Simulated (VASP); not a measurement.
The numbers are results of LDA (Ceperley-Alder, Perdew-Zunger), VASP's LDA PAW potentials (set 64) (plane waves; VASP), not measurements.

The input files of a VASP run:

**INCAR**
```
# general
SYSTEM=C
PREC  =Accurate
ENCUT =520
LREAL =F
LASPH =T

# electronic loop
EDIFF =1E-6
NELM  =100
ALGO  =Normal

# smearing
ISMEAR=1
SIGMA =0.1

# ions
IBRION=2
NSW   =60
ISIF  =3
EDIFFG=-0.02

# output
LWAVE =F
LCHARG=F
```

### POSCAR
```
C
1
    2.4472125167    -0.0000000000     0.0000000000
   -1.2236062583     2.1193486258    -0.0000000000
    0.0000000000    -0.0000000000    23.1964435697
C
4
Direct
  0.0000000000   0.0000000000   0.5696458625
  0.0000000000   0.0000000000   0.4303541375
  0.3333330000   0.6666670000   0.4302580371
  0.6666670000   0.3333330000   0.5697419629
```

**KPOINTS**
```
Regular mesh
0
Gamma
13 13 2
```

POTCAR, in this order: C (LDA.64 set). Program: vasp_std.

The run wrote:

**OSZICAR**
```
       N       E                     dE             d eps       ncg     rms          rms(c)
DAV:   1     0.121363282784E+03    0.12136E+03   -0.65685E+03  1008   0.104E+03
DAV:   2    -0.277333219070E+02   -0.14910E+03   -0.13443E+03  1644   0.226E+02
DAV:   3    -0.429607612845E+02   -0.15227E+02   -0.14882E+02  1248   0.847E+01
DAV:   4    -0.433524498504E+02   -0.39169E+00   -0.39014E+00  1284   0.173E+01
DAV:   5    -0.433644965353E+02   -0.12047E-01   -0.12030E-01  1264   0.292E+00    0.942E+00
DAV:   6    -0.411558434517E+02    0.22087E+01   -0.21949E+00  1208   0.103E+01    0.537E+00
DAV:   7    -0.404136346987E+02    0.74221E+00   -0.26093E+00  1260   0.112E+01    0.136E+00
DAV:   8    -0.404040906672E+02    0.95440E-02   -0.12238E-01  1252   0.243E+00    0.167E-01
DAV:   9    -0.404029054834E+02    0.11852E-02   -0.40104E-03  1300   0.516E-01    0.100E-01
DAV:  10    -0.404005273676E+02    0.23781E-02   -0.20919E-03  1232   0.268E-01    0.715E-02
DAV:  11    -0.404001903950E+02    0.33697E-03   -0.74226E-04  1240   0.156E-01    0.378E-02
DAV:  12    -0.404007802545E+02   -0.58986E-03   -0.54795E-04  1120   0.133E-01    0.174E-02
DAV:  13    -0.404012355246E+02   -0.45527E-03   -0.81916E-05  1128   0.568E-02    0.117E-02
DAV:  14    -0.404017611014E+02   -0.52558E-03   -0.34220E-05  1128   0.276E-02    0.852E-03
DAV:  15    -0.404019455840E+02   -0.18448E-03   -0.13793E-05  1168   0.182E-02    0.510E-03
DAV:  16    -0.404020107846E+02   -0.65201E-04   -0.32512E-06  1164   0.969E-03    0.266E-03
DAV:  17    -0.404020235441E+02   -0.12760E-04   -0.36655E-07   828   0.376E-03    0.525E-04
DAV:  18    -0.404020305073E+02   -0.69632E-05   -0.25464E-07   728   0.232E-03    0.114E-03
DAV:  19    -0.404020321496E+02   -0.16424E-05   -0.45408E-08   800   0.106E-03    0.540E-04
DAV:  20    -0.404020326084E+02   -0.45875E-06   -0.10536E-08   792   0.670E-04
   1 F= -.40402033E+02 E0= -.40402101E+02  d E =-.404020E+02
       N       E                     dE             d eps       ncg     rms          rms(c)
DAV:   1    -0.404024276853E+02   -0.39554E-03   -0.30258E-02  1012   0.156E+00    0.618E-02
DAV:   2    -0.404022845310E+02    0.14315E-03   -0.44145E-04  1060   0.174E-01    0.360E-02
DAV:   3    -0.404022054513E+02    0.79080E-04   -0.23052E-04  1112   0.105E-01    0.936E-03
DAV:   4    -0.404022045835E+02    0.86787E-06   -0.78772E-06  1332   0.231E-02
   2 F= -.40402205E+02 E0= -.40402273E+02  d E =-.171975E-03
       N       E                     dE             d eps       ncg     rms          rms(c)
DAV:   1    -0.404022150885E+02   -0.96371E-05   -0.19773E-03  1044   0.399E-01    0.158E-02
DAV:   2    -0.404022043453E+02    0.10743E-04   -0.30361E-05  1200   0.457E-02    0.918E-03
DAV:   3    -0.404021985876E+02    0.57577E-05   -0.16031E-05  1184   0.275E-02    0.241E-03
DAV:   4    -0.404021993529E+02   -0.76535E-06   -0.48460E-07   784   0.612E-03
   3 F= -.40402199E+02 E0= -.40402268E+02  d E =-.166745E-03
       N       E                     dE             d eps       ncg     rms          rms(c)
DAV:   1    -0.404024351835E+02   -0.23660E-03   -0.98541E-03  1032   0.842E-01    0.451E-02
DAV:   2    -0.404023492746E+02    0.85909E-04   -0.21621E-04  1056   0.122E-01    0.267E-02
DAV:   3    -0.404023056705E+02    0.43604E-04   -0.13241E-04  1064   0.789E-02    0.554E-03
DAV:   4    -0.404023057374E+02   -0.66943E-07   -0.37914E-06  1252   0.161E-02
   4 F= -.40402306E+02 E0= -.40402374E+02  d E =-.106384E-03
       N       E                     dE             d eps       ncg     rms          rms(c)
DAV:   1    -0.404035912318E+02   -0.12856E-02   -0.88383E-02  1084   0.252E+00    0.134E-01
DAV:   2    -0.404028421744E+02    0.74906E-03   -0.19308E-03  1032   0.364E-01    0.799E-02
DAV:   3    -0.404024644135E+02    0.37776E-03   -0.11795E-03  1048   0.235E-01    0.165E-02
DAV:   4    -0.404024616255E+02    0.27880E-05   -0.32689E-05  1308   0.472E-02    0.104E-02
DAV:   5    -0.404024598962E+02    0.17294E-05   -0.76458E-06  1168   0.212E-02    0.243E-03
DAV:   6    -0.404024675327E+02   -0.76365E-05   -0.15905E-06   992   0.883E-03    0.240E-03
DAV:   7    -0.404024852015E+02   -0.17669E-04   -0.23712E-06  1060   0.672E-03    0.922E-04
DAV:   8    -0.404024925191E+02   -0.73175E-05   -0.55435E-07   812   0.389E-03    0.878E-04
DAV:   9    -0.404025010134E+02   -0.84943E-05   -0.30022E-07   772   0.299E-03    0.337E-04
DAV:  10    -0.404025035502E+02   -0.25368E-05   -0.60007E-08   804   0.153E-03    0.482E-04
DAV:  11    -0.404025045173E+02   -0.96704E-06   -0.30099E-08   804   0.115E-03
   5 F= -.40402505E+02 E0= -.40402573E+02  d E =-.305164E-03
       N       E                     dE             d eps       ncg     rms          rms(c)
DAV:   1    -0.404028130999E+02   -0.30955E-03   -0.10828E-02  1088   0.892E-01    0.441E-02
DAV:   2    -0.404027295363E+02    0.83564E-04   -0.21537E-04  1076   0.120E-01    0.257E-02
DAV:   3    -0.404026853723E+02    0.44164E-04   -0.13677E-04  1112   0.800E-02    0.677E-03
DAV:   4    -0.404026848825E+02    0.48974E-06   -0.44694E-06  1288   0.173E-02
   6 F= -.40402685E+02 E0= -.40402753E+02  d E =-.180365E-03
       N       E                     dE             d eps       ncg     rms          rms(c)
DAV:   1    -0.404041306634E+02   -0.14453E-02   -0.97395E-02  1104   0.267E+00    0.132E-01
DAV:   2    -0.404033763350E+02    0.75433E-03   -0.19433E-03  1048   0.361E-01    0.772E-02
DAV:   3    -0.404029778849E+02    0.39845E-03   -0.12465E-03  1056   0.241E-01    0.203E-02
DAV:   4    -0.404029753108E+02    0.25741E-05   -0.39757E-05  1312   0.516E-02    0.126E-02
DAV:   5    -0.404029726516E+02    0.26592E-05   -0.91649E-06  1180   0.238E-02    0.234E-03
DAV:   6    -0.404029782986E+02   -0.56471E-05   -0.86220E-07   824   0.713E-03    0.214E-03
DAV:   7    -0.404029964465E+02   -0.18148E-04   -0.40167E-06  1052   0.895E-03    0.128E-03
DAV:   8    -0.404030014969E+02   -0.50505E-05   -0.35742E-07   816   0.378E-03    0.880E-04
DAV:   9    -0.404030114927E+02   -0.99957E-05   -0.39236E-07   768   0.334E-03    0.494E-04
DAV:  10    -0.404030133799E+02   -0.18872E-05   -0.50912E-08   812   0.139E-03    0.271E-04
DAV:  11    -0.404030151613E+02   -0.17814E-05   -0.57998E-08   784   0.118E-03    0.100E-04
DAV:  12    -0.404030154820E+02   -0.32073E-06   -0.75027E-09   804   0.552E-04
   7 F= -.40403015E+02 E0= -.40403084E+02  d E =-.510965E-03
```

OUTCAR:
```
------------------------ aborting loop because EDIFF is reached ----------------------------------------
  FORCE on cell =-STRESS in cart. coord.  units (eV):
  Direction    XX          YY          ZZ          XY          YZ          ZX
  --------------------------------------------------------------------------------------
  Total        0.0338910      0.0338911      0.0404046      0.0000000      0.0000000     -0.0000000
  in kB        0.4476965      0.4476966      0.5337401      0.0000000      0.0000000     -0.0000000
  external PRESSURE =       0.4763777 kB  Pullay stress =       0.0000000 kB
  volume of cell :      121.29
      direct lattice vectors                 reciprocal lattice vectors
     2.446783825 -0.000000000 -0.000000000     0.408699775  0.235962879 -0.000000000
    -1.223391913  2.118977368  0.000000000     0.000000000  0.471925758 -0.000000000
    -0.000000000  0.000000000 23.393217668     0.000000000 -0.000000000  0.042747433
 POSITION                                       TOTAL-FORCE (eV/Angst)
 -----------------------------------------------------------------------------------
     -0.00000      0.00000     13.33338        -0.000000      0.000000      0.013206
     -0.00000      0.00000     10.05984        -0.000000     -0.000000     -0.013206
     -0.00000      1.41265     10.05917        -0.000000      0.000000     -0.007427
      1.22339      0.70633     13.33405         0.000000     -0.000000      0.007427
 -----------------------------------------------------------------------------------
    total drift:                                0.000000      0.000000      0.000000
  FREE ENERGIE OF THE ION-ELECTRON SYSTEM (eV)
  ---------------------------------------------------
  free  energy   TOTEN  =       -40.4030154820 eV

  energy  without entropy=      -40.4032213248  energy(sigma->0) =      -40.40308410

 reached required accuracy - stopping structural energy minimisation
```
(Selected blocks of OUTCAR.)

CONTCAR:
```
C
   1.00000000000000
     2.4467838251128695   -0.0000000000000103   -0.0000000000000000
    -1.2233919125064523    2.1189773677739372    0.0000000000000000
    -0.0000000000000000    0.0000000000000000   23.3932176683723085
  C
     4
Direct
     0.0000000000000000    0.0000000000000000    0.5699678416609684
     0.0000000000000000    0.0000000000000000    0.4300321583390317
     0.3333330000000032    0.6666669999999968    0.4300035347026037
     0.6666669999999968    0.3333330000000032    0.5699964652973963
```

File OUTCAR:
```
 val. band max:       -2.3874072305   @ k =   0.3077   0.3077   0.0000

 cond. band min:      -1.2789420384   @ k =   0.3077   0.3077   0.5000


 Fermi energy:        -2.3032245909

 k-point     1 :       0.0000    0.0000    0.0000
  band No.  band energies     occupation
      1     -21.4338      2.00000
      2     -21.2424      2.00000
      3     -10.2160      2.00000
      4      -9.0762      2.00000
      5      -4.8814      2.00000
      6      -4.8814      2.00000
      7      -4.8699      2.00000
      8      -4.8699      2.00000
      9       1.6139      0.00000
     10       2.1202      0.00000
     11       2.7610      0.00000
     12       3.4394      0.00000

 k-point     2 :       0.0769    0.0000    0.0000
  band No.  band energies     occupation
      1     -21.2921      2.00000
      2     -21.1023      2.00000
      3     -10.0429      2.00000
      4      -8.9090      2.00000
      5      -5.4350      2.00000
      6      -5.4152      2.00000
      7      -5.1821      2.00000
      8      -5.1651      2.00000
      9       1.8024      0.00000
     10       2.3125      0.00000
     11       2.9579      0.00000
     12       3.6351      0.00000

 k-point     3 :       0.1538   -0.0000    0.0000
  band No.  band energies     occupation
      1     -20.8682      2.00000
      2     -20.6833      2.00000
      3      -9.5268      2.00000
      4      -8.4119      2.00000
      5      -6.8643      2.00000
      6      -6.8273      2.00000
      7      -5.9045      2.00000
      8      -5.8801      2.00000
      9       2.3678      0.00000
     10       2.8882      0.00000
     11       3.5488      0.00000
     12       4.2216      0.00000

 k-point     4 :       0.2308   -0.0000    0.0000
  band No.  band energies     occupation
      1     -20.1662      2.00000
      2     -19.9894      2.00000
      3      -8.7553      2.00000
      4      -8.6975      2.00000
      5      -8.6782      2.00000
      6      -7.5994      2.00000
...
```

The cell holds a wide vacuum, so values per volume refer to the whole cell.

The cell is an AB-stacked graphene bilayer with vacuum. The 13 × 13 mesh misses the K point (1/3, 1/3), where the valence and conduction bands meet, so the gap between the printed band edges is an artefact of the mesh: the bilayer is a semimetal. ISIF=3 also let the vacuum's height change, so the final c is not a property of the bilayer.
